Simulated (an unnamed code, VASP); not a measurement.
# WO2: VASP beside the unnamed code, part 2 of 2

Wanted: the spread between two codes on one cell, functional and k mesh. The cell is taken from a series of runs on this material, whose earlier steps may have relaxed, scaled, displaced or heated it; both programs get it as it stands.

VASP 6.6.1 and the unnamed code.

So far: Starting point; VASP: zone-centre phonons, LDA, pair 1.

## (3) the unnamed code: zone-centre phonons, LDA, pair 1

Level of this step: the unnamed code beside VASP: Kohn-Sham DFT, plane waves, LDA (unnamed code).

The unnamed code runs on its PAW soft_1 files.

The same cell, functional (in two slightly different forms), mesh and smearing now go to the unnamed code, which takes its cutoff from its data sets.

The input, input.yaml:

```yaml
crystal:
  lattice:
    - [2.9687397191, 0.0, 0.0]
    - [-1.4843698596, 2.4721192442, 0.0]
    - [0.0, 0.0, 28.308]
  atoms:
    - { symbol: W, position: [0.0, 0.0, 0.3532570298] }
    - { symbol: O, position: [0.3420967173, 0.6841934346, 0.3939138789] }
    - { symbol: O, position: [0.6579032827, 0.3158065654, 0.3126001807] }
  periodic: [true, true, false]
kpoints:
  mp_grid: { grid: [18, 18, 1] }
hamiltonian:
  xc: lda
  pseudopotentials: { kind: paw, paw: { folder: soft_1 }, xc_functional: pbe }
scf:
  occupations: { method: methfessel_paxton, width: 0.2 }
output:
  eigenvalues: true
phonons:
  method: dfpt
```

Run with:

```console
$ dft run input.yaml --threads 4 --pin off --max-ram 16384MiB --backend cpu --events-out ev --progress --plain --runs-dir out
```

Numbers of over 12 decimals in the logs are rounded to 6 here.

Log:

```text
Warning: crystal.symmetry: narrowed to the stabiliser of the run's FFT grids — unitary ops 4 → 2. A phonons.method: dfpt run fills in the rows of the dynamical matrix that it does not solve by its symmetry operations, which is exact only for operations that map its FFT grids onto themselves: filled in by any other, the frequencies could depend on the order in which like atoms are typed, or, by more than the grids' own error, on where the crystal sits among the grids' points. Excluded: 2 operations. The run can therefore solve more perturbations, solve them on more k-points, or both, and cost more. [rest of the remark cut]
Engine: dft, x86_64-unknown-linux-gnu
Pseudopotentials: kind: paw
Pseudopotential: W, paw, valence charge 14, recommended cutoff 420 eV (normal), soft_1/W.paw
Pseudopotential: O, paw, valence charge 6, recommended cutoff 420 eV (normal), soft_1/O.paw
Functional definition: SPW92
  exchange = slater_x
  correlation = pw_c
Crystal: 3 atoms, lattice volume = 207.755 Å³
Basis set: ecut = 420 eV, 4031 PW (Γ), exchange–correlation on 40×40×384 points (8 copies of the dense FFT grid, shifted against one another)
Bands: 17, of which v1, the nominal top of the filled ones, is band 13 counted from 1 (12 counted from 0)
Symmetry: 4 space group operations
k-points: 91 of 324 (irreducible under 2 space group operations, time reversal used)
Non-local potential: W, projectors of the file, l = 0: 3, l = 1: 2, l = 2: 2, l = 3: 1
Non-local potential: O, projectors of the file, l = 0: 2, l = 1: 2, l = 2: 1
PAW form: soft (Blöchl's): semilocal exchange-correlation on the pseudo side does not see the compensation charge
PAW frozen core: W, regenerated for the run's functional, and the local potential with it (the file was generated under x = pbe(κ = 0.804, μ = 0.219515), c = pbe(β = 0.066725))
PAW frozen core: O, regenerated for the run's functional, and the local potential with it (the file was generated under x = pbe(κ = 0.804, μ = 0.219515), c = pbe(β = 0.066725))
PAW one-centre angular grid: W, 590 points (default); XC on 64 Gauss nodes
PAW one-centre angular grid: O, 110 points (default); XC on 64 Gauss nodes
Initial density: superposition of atomic densities (neutral atoms: chi_scale 0, normalization atom)
Initial wavefunctions: pseudopotential atomic-orbital guess
Functional: x = slater, c = lda
SCF iter   1: F=—  HF=-11243.366778 eV  |F-HF|=—  |Δ(HF+E_count)|=         —  Δρ=6.73e-2  dr2=1.02e1  ethr=3.10e-3  ⟨swp⟩=11.3  Hψ=13278  notcnv=0
preconditioner: auto → LDOS  [metal: Δε(μ)=0.009 eV  Ē_g=13.241 eV  σ=0.200 eV  W_gap=0.04  n_scr=16 (ndim 8)  ℏωp=10.9 eV  f_vac=0.801  D(μ)=1.43/eV (n_scr^D=10)  β→1.0]
SCF iter   2: F=—  HF=-11241.413061 eV  |F-HF|=—  |Δ(HF+E_count)|=    1.95e0  S|Δr|=    0.00e0  Δρ=3.96e-2  dr2=1.77e0  ethr=3.10e-3  ⟨swp⟩=4.8  Hψ=5916  notcnv=0
SCF iter   3: F=—  HF=-11240.964298 eV  |F-HF|=—  |Δ(HF+E_count)|=   4.49e-1  S|Δr|=    0.00e0  Δρ=9.34e-3  dr2=1.70e-1  ethr=3.10e-3  ⟨swp⟩=4.2  Hψ=5082  notcnv=0
SCF iter   4: F=—  HF=-11240.928491 eV  |F-HF|=—  |Δ(HF+E_count)|=   3.58e-2  S|Δr|=    0.00e0  Δρ=1.63e-3  dr2=4.41e-3  ethr=6.52e-4  ⟨swp⟩=3.2  Hψ=3178  notcnv=0
SCF iter   5: F=—  HF=-11240.928871 eV  |F-HF|=—  |Δ(HF+E_count)|=   3.80e-4  S|Δr|=    0.00e0  Δρ=2.33e-4  dr2=7.95e-5  ethr=1.70e-5  ⟨swp⟩=3.5  Hψ=3869  notcnv=0
SCF iter   6: F=—  HF=-11240.928975 eV  |F-HF|=—  |Δ(HF+E_count)|=   1.05e-4  S|Δr|=    0.00e0  Δρ=3.38e-5  dr2=2.88e-6  ethr=3.06e-7  ⟨swp⟩=4.3  Hψ=3874  notcnv=0
SCF iter   7: F=—  HF=-11240.929078 eV  |F-HF|=—  |Δ(HF+E_count)|=   1.03e-4  S|Δr|=    0.00e0  Δρ=9.55e-6  dr2=1.34e-7  ethr=1.11e-8  ⟨swp⟩=3.7  Hψ=3649  notcnv=0
SCF iter   8: F=—  HF=-11240.929079 eV  |F-HF|=—  |Δ(HF+E_count)|=   1.08e-6  S|Δr|=    0.00e0  Δρ=2.05e-6  dr2=8.22e-9  ethr=5.17e-10  ⟨swp⟩=3.9  Hψ=3613  notcnv=0
SCF iter   9: F=—  HF=-11240.929079 eV  |F-HF|=—  |Δ(HF+E_count)|=   8.29e-8  S|Δr|=    0.00e0  Δρ=5.47e-7  dr2=7.03e-10  ethr=3.16e-11  ⟨swp⟩=3.9  Hψ=3836  notcnv=0
SCF iter  10: F=-11240.929079 eV  HF=-11240.929079 eV  |F-HF|=2.31e-10  |Δ(HF+E_count)|=   2.39e-8  S|Δr|=    0.00e0  Δρ=5.74e-8  dr2=4.57e-12  ethr=1.00e-12  ⟨swp⟩=15.1  Hψ=16576  notcnv=0
SCF 1 converged in 10 iterations: F = -11240.929079 eV  dr2 = 4.57e-12
  greatest PAW one-centre occupation: 0.999 electrons in one spin orbital (limit 2), on the W atom at site 0 (counted from 0), in its partial waves of l = 0
DFPT response loops at Γ: preconditioner auto → none (partly filled bands, converged f_vac=0.814); β = 0.50; Broyden in place of MSR1
SCF converged after 10 iterations
Stability not checked: this state was not tested for a lower state beside it, because cold or Methfessel-Paxton smearing, or corrected tetrahedra, fill the levels in a way that the test cannot read (fill_not_monotonic; see scf.lower_state_search)
Free energy (F): -11240.929079 eV
Harris-Foulkes:  -11240.929079 eV  (|F-HF|=2.31e-10)
Internal energy: -11240.928993 eV  (E = F + TS)
E sigma→0 (E₀):  -11240.929058 eV
Entropy (-TS):   -0.000086 eV (-0.029 meV/atom)
Fermi energy:    -6.083380 eV
--- Per-component energies (eV) ---
  E_band       = -701.332556
  E_kinetic    = 755.702504
  E_local      = -51552.379222  (includes V_loc(G=0)·N_el)
  E_nonlocal   = 89.171100
  E_hartree    = 25335.586225
  E_xc         = -404.963359
  E_vxc        = -410.308565  (∫ρ·V_xc dr)
  E_paw        = -8627.009710  (= ΣΔE_a)
  E_vpaw       = -254.692696  (= ΣTr[D̂ρ^β])
  E_aug_tail   = 0.001764  (compensation charges beyond the density's cutoff)
  E_ewald      = 23162.484614
  E_core_change = 0.477092  (= ΣΔE_core)
  E_smearing   = -0.000086  (= −TS)
  E_closure    = -0.000000  (closes the sum)
  Σ components = -11240.929079   (vs F -11240.929079, Δ=0.00e0)
--- Band table (eV; the first three rows and the last of 91) ---
  k-point 0: bands = [... 9 lower, -10.4932, -9.8452, -9.6652, -7.0130, -6.3298, -5.1398, -2.6190, -1.5285]
  k-point 1: bands = [... 9 lower, -10.3866, -9.9471, -9.8852, -6.8852, -6.3504, -5.1415, -2.4388, -1.6902]
  k-point 2: bands = [... 9 lower, -10.4586, -10.1895, -10.1418, -6.5585, -6.4218, -5.1286, -2.0421, -1.8821]
  k-point 90: bands = [... 9 lower, -11.7372, -11.5553, -10.4269, -6.1696, -5.4500, -4.3339, -1.1525, -0.7076]
--- Phonons (Γ-DFPT): 9 representative perturbations + reference, on 91 of 324 k-points (Σ response iterations 45) ---
  ASR residual: 1.365e-4 → 0.000e0 eV/Å²; symmetrization residual: 7.303e-6 eV/Å²
  The last average, over the group as it would stand without the narrowing to the FFT grids, took up to 3.468e-6 eV/Å² of the zone centre's force constants
  ASR residual per site (eV/Å²): 1.36e-4 4.48e-5 4.22e-5
  Γ frequencies (cm⁻¹): 0.00 0.00 0.00 327.17 346.99 397.98 399.02 560.74 610.44
  non-analytic LO–TO correction: not included (Born effective charges unavailable; polar crystals: no LO–TO splitting at Γ)
```

The job ended after 26 s (4 threads of AMD EPYC 9R45 (Zen 5), shared host; peak memory 1.2 GiB).

The column dr2 measures how far the density is from self-consistency, as an energy; F and HF (Harris–Foulkes) agree once it is small.

## (4) Differences

Known differences besides the potentials themselves: the unnamed code cuts the interaction across the vacuum, VASP repeats the sheet without a dipole correction; the data sets hold 26 valence electrons in the unnamed code (on its PAW soft_1 files) and 18 in VASP; the cutoff is 420 eV in the unnamed code and 600 eV in VASP; VASP's log shows a relativistic correction to its local exchange, the unnamed code's none. Total energies have different zeros and are not compared.

The two programs side by side:

| quantity | unnamed code | VASP | difference |
| --- | --- | --- | --- |
| optical mode 1 (cm⁻¹) | 327.2 | 340.9 | -4.03 % |
| optical mode 2 (cm⁻¹) | 347.0 | 363.0 | -4.41 % |
| optical mode 3 (cm⁻¹) | 398.0 | 407.1 | -2.25 % |
| optical mode 4 (cm⁻¹) | 399.0 | 413.4 | -3.47 % |
| optical mode 5 (cm⁻¹) | 560.7 | 568.5 | -1.36 % |
| optical mode 6 (cm⁻¹) | 610.4 | 621.0 | -1.71 % |

Modes are paired by rising frequency, not by their patterns, so a pair may set unlike modes beside each other; they are those without the splitting of longitudinal modes. Where the cell holds vacuum, a pressure given here is an average over it and none of the material.

## (5) the unnamed code: zone-centre phonons, LDA, pair 2

Second derivatives magnify differences that forces hide, and they need a tight electronic threshold.

The cell is taken from a series of runs on this material, whose earlier steps may have relaxed, scaled, displaced or heated it; both programs get it as it stands.

input.yaml, the sections that differ from step 3:

```yaml
crystal:
  lattice:
    - [2.8545574223, 0.0, 0.0]
    - [-1.4272787112, 2.5710040139, 0.0]
    - [0.0, 0.0, 28.308]
  atoms:
    - { symbol: W, position: [0.0, 0.0, 0.3532570298] }
    - { symbol: O, position: [0.3238263521, 0.6476527041, 0.3939093872] }
    - { symbol: O, position: [0.6761736479, 0.3523472959, 0.3126046724] }
  periodic: [true, true, false]
# kpoints, hamiltonian, scf, output, phonons: as in step 3
```

Log:

```text
[...]
Crystal: 3 atoms, lattice volume = 207.755 Å³
Basis set: ecut = 420 eV, 4027 PW (Γ), exchange–correlation on 40×40×384 points (8 copies of the dense FFT grid, shifted against one another)
Bands: 17, of which v1, the nominal top of the filled ones, is band 13 counted from 1 (12 counted from 0)
Symmetry: 4 space group operations
[...]
k-point 2: bands = [... 9 lower, -10.7270, -10.1847, -9.9478, -7.0149, -5.8754, -5.0646, -2.2671, -1.5792]
  k-point 90: bands = [... 9 lower, -12.0655, -11.3937, -10.3776, -6.1048, -5.6302, -3.3101, -1.0962, -0.5747]
[...]
ASR residual: 3.252e-5 → 0.000e0 eV/Å²; symmetrization residual: 3.795e-6 eV/Å²
[...]
ASR residual per site (eV/Å²): 3.25e-5 2.47e-5 2.43e-5
  Γ frequencies (cm⁻¹): 0.00 0.00 0.00 337.21 344.59 397.57 409.40 561.40 609.33
[...]
[key lines of the parts left out:]
SCF converged after 11 iterations
Free energy (F): -11240.933999 eV
Fermi energy:    -6.075835 eV
```

Wall time 26 s (4 threads of AMD EPYC 9R45 (Zen 5), shared host); peak memory 1.2 GiB.

## (6) VASP: zone-centre phonons, LDA, pair 2

The same cell, functional (in two slightly different forms), mesh and smearing now go to VASP, with its own data sets.

The input, INCAR:

```
SYSTEM = WO2
PREC = Accurate
ENCUT = 600
EDIFF = 1E-08
NELM = 120
ISMEAR = 1
SIGMA = 0.2
LREAL = .FALSE.
ALGO = Normal
GGA = PW92
NBANDS = 15
LASPH = .TRUE.
LORBIT = 11
LWAVE = .FALSE.
LCHARG = .FALSE.
ISIF = 2
IBRION = 8
GGA_COMPAT = .FALSE.
NELMDL = -8
KPAR = 2
```

The input, POSCAR:

```
WO2
1.0
    2.8545574223      0.0000000000      0.0000000000
   -1.4272787112      2.5710040139      0.0000000000
    0.0000000000      0.0000000000     28.3080000000
W O
1 2
Direct
    0.0000000000      0.0000000000      0.3532570298
    0.3238263520      0.6476527041      0.3939093872
    0.6761736480      0.3523472959      0.3126046724
```

The input, KPOINTS:

```
Automatic mesh
0
Gamma
18 18 1
0 0 0
```

PAW data sets: W and O (LDA family, release 64).

Run with:

```console
$ mpirun -np 2 vasp_std
```

Log:

```text
[banner, memory and clock lines left out]
running    2 mpi-ranks, on    1 nodes
[...]
[... a notice as in an earlier step ...]

 LDA part: xc-table for (Slater(with rela. corr.)+PW92), standard interpolation
 POSCAR, INCAR and KPOINTS ok, starting setup
[...]
entering main loop
       N       E                     dE             d eps       ncg     rms          rms(c)
DAV:   1     0.175366675331E+03    0.17537E+03   -0.70351E+03  2746   0.987E+02
DAV:   2    -0.115246221604E+02   -0.18689E+03   -0.17330E+03  4898   0.214E+02
DAV:   3    -0.347304925422E+02   -0.23206E+02   -0.22909E+02  3802   0.976E+01
DAV:   4    -0.351420793928E+02   -0.41159E+00   -0.41010E+00  3762   0.151E+01
[...]
DAV:  27    -0.303819125838E+02   -0.50007E-07   -0.68508E-10  2506   0.103E-04    0.497E-05
DAV:  28    -0.303819125948E+02   -0.11034E-07   -0.47986E-11  2779   0.474E-05    0.173E-05
DAV:  29    -0.303819125988E+02   -0.40015E-08    0.21696E-11  2779   0.319E-05
   1 F= -.30381913E+02 E0= -.30382003E+02  d E =0.271589E-03
[...]
RMM:   6    -0.349245488363E+00    0.85114E-04   -0.33152E-06  4427   0.122E-02    0.188E-03
RMM:   7    -0.349228227978E+00    0.17260E-04   -0.13455E-07  4494   0.238E-03    0.866E-04
RMM:   8    -0.349228236754E+00   -0.87755E-08   -0.17948E-08  4888   0.661E-04    0.173E-04
 first order change of Fermi-energy  -0.29907E+00
 force on displaced ion       2 direction 2 :   0.000  -8.400   0.088
 Linear response progress:
  Degree of freedom:   6/  6
       N       E                     dE             d eps       ncg     rms          rms(c)
RMM:   1    -0.410008918108E+00   -0.41001E+00    0.25370E-01  5478   0.429E+00
RMM:   2    -0.398174034607E+00    0.11835E-01   -0.68196E-03  4139   0.718E-01    0.582E-01
RMM:   3    -0.398466074345E+00   -0.29204E-03   -0.16217E-03  4622   0.271E-01    0.336E-01
RMM:   4    -0.399556733209E+00   -0.10907E-02   -0.78717E-04  4220   0.183E-01    0.116E-01
[...]
RMM:  20    -0.399098674371E+00    0.12880E-07    0.61315E-10  4502   0.125E-05    0.756E-07
RMM:  21    -0.399098663890E+00    0.10481E-07   -0.46149E-10  4464   0.101E-05    0.260E-07
RMM:  22    -0.399098662062E+00    0.18284E-08    0.10344E-09  4420   0.375E-06    0.127E-07
 first order change of Fermi-energy  -0.27788E+01
 force on displaced ion       2 direction 3 :  -0.000   0.067 -19.435
 Linear response finished
```

OUTCAR, selected parts (step 6):

```text
  Total       -1.6018306     -1.7003553      0.1638251      0.0000000      0.0248037     -0.0000000
  in kB      -12.3531140    -13.1129237      1.2633985      0.0000000      0.1912830     -0.0000000
  external PRESSURE =      -8.0675464 kB  Pullay stress =       0.0000000 kB

 POSITION                                       TOTAL-FORCE (eV/Angst)
 -----------------------------------------------------------------------------------
      0.00000      0.00000     10.00000         0.000000      0.000000      0.000000
     -0.00000      1.66512     11.15079        -0.000000      0.010562      0.108687
      1.42728      0.90589      8.84921         0.000000     -0.010562     -0.108687
 -----------------------------------------------------------------------------------
    total drift:                               -0.000000     -0.000000      0.000029

[... 1 part as in an earlier step ...]

[... 1 further part left out ...]
```

## (7) Side by side

What differs besides the data sets and the points named for the pairs above, as far as they apply: the data sets hold 26 valence electrons in the unnamed code (on its PAW soft_1 files) and 18 in VASP. Total energies have different zeros and are not compared.

Both answers:

| quantity | unnamed code | VASP | difference |
| --- | --- | --- | --- |
| optical mode 1 (cm⁻¹) | 337.2 | 353.0 | -4.47 % |
| optical mode 2 (cm⁻¹) | 344.6 | 357.0 | -3.48 % |
| optical mode 3 (cm⁻¹) | 397.6 | 410.0 | -3.02 % |
| optical mode 4 (cm⁻¹) | 409.4 | 423.2 | -3.25 % |
| optical mode 5 (cm⁻¹) | 561.4 | 568.8 | -1.30 % |
| optical mode 6 (cm⁻¹) | 609.3 | 620.6 | -1.82 % |

Modes are paired by rising frequency, not by their patterns, so a pair may set unlike modes beside each other; they are those without the splitting of longitudinal modes. Where the cell holds vacuum, a pressure given here is an average over it and none of the material.

## (8) Results

```
r.m.s. difference of the optical zone-centre modes, each program's sorted by frequency (zone-centre phonons, LDA, pair 1) : 12 cm⁻¹
difference in optical mode 2 (zone-centre phonons, LDA, pair 1)                                                           : -4.4 %
r.m.s. difference of the optical zone-centre modes, each program's sorted by frequency (zone-centre phonons, LDA, pair 2) : 12 cm⁻¹
difference in optical mode 1 (zone-centre phonons, LDA, pair 2)                                                           : -4.5 %
```

The r.m.s. difference of the optical zone-centre modes, each program's sorted by frequency is 12 cm⁻¹ (zone-centre phonons, LDA, pair 1). The data sets hold unlike numbers of valence electrons (26 in the unnamed code and 18 in VASP), so part of the differences may come from the potentials. Among the rows given in per cent, the largest difference of the zone-centre phonons, LDA, pair 1 pair is in optical mode 2, -4.4 %. Among the rows given in per cent, the largest difference of the zone-centre phonons, LDA, pair 2 pair is in optical mode 1, -4.5 %. How closely two codes agree says nothing of how well the functional describes the real material.

[Lines on the potential files, build, host, timing and source positions are cut from VASP's logs without a mark.]

[Logs are printed without paths, hosts, clocks, repeated set-up lines and the standing remarks that a program may print on its own settings, such as how far it seeks lower states.]

[Hosts, paths, dates, database ids (printed as entryN), source tags and the programs' standing remarks are cut or masked in the printed files.]

[VASP runs that did not converge can be left out without a line of their own.]
